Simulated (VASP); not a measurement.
OSZICAR of a VASP run on TaC (rock salt):

File OSZICAR:
```
       N       E                     dE             d eps       ncg     rms          rms(c)
DAV:   1     0.822171980248E+02    0.82217E+02   -0.83511E+03  2288   0.133E+03
DAV:   2    -0.192043198182E+02   -0.10142E+03   -0.97551E+02  2628   0.319E+02
DAV:   3    -0.223978509500E+02   -0.31935E+01   -0.31477E+01  2913   0.514E+01
DAV:   4    -0.224436454183E+02   -0.45794E-01   -0.45233E-01  2654   0.583E+00
DAV:   5    -0.224444047031E+02   -0.75928E-03   -0.75860E-03  2922   0.605E-01    0.237E+01
DAV:   6    -0.192247970644E+02    0.32196E+01   -0.15520E+01  2506   0.309E+01    0.905E+00
DAV:   7    -0.191607569265E+02    0.64040E-01   -0.34843E-01  2550   0.516E+00    0.554E+00
DAV:   8    -0.191356131812E+02    0.25144E-01   -0.74785E-02  2464   0.259E+00    0.393E-01
DAV:   9    -0.191344622777E+02    0.11509E-02   -0.10844E-02  2641   0.673E-01    0.207E-01
DAV:  10    -0.191342035015E+02    0.25878E-03   -0.18116E-03  2587   0.381E-01    0.299E-02
DAV:  11    -0.191341911652E+02    0.12336E-04   -0.63553E-05  2706   0.873E-02    0.189E-02
DAV:  12    -0.191341895055E+02    0.16598E-05   -0.85661E-06  2715   0.303E-02    0.758E-03
DAV:  13    -0.191341893223E+02    0.18320E-06   -0.34838E-07  2472   0.741E-03    0.798E-04
DAV:  14    -0.191341893292E+02   -0.68862E-08   -0.17086E-08  1264   0.124E-03
   1 F= -.19134189E+02 E0= -.19134058E+02  d E =-.392992E-03
```

Task: Which electronic solver shows in the log?

Result: It is blocked Davidson (ALGO = Normal, or the opening steps of other solvers). The INCAR had ALGO = Normal.

Task: Can the final energy be trusted as converged?

Result: The calculation finished and met its thresholds. It stopped with EDIFF = 1E-7, NELM = 100 (vdW-DF-cx, plane waves, VASP's PBE PAW potentials (set 64)).

The compound is TaC in the rock salt structure. This cell is one point of a volume scan, at 1.03 of the reference volume. The electron count is odd and the run is not spin-polarised, which forces a metal.
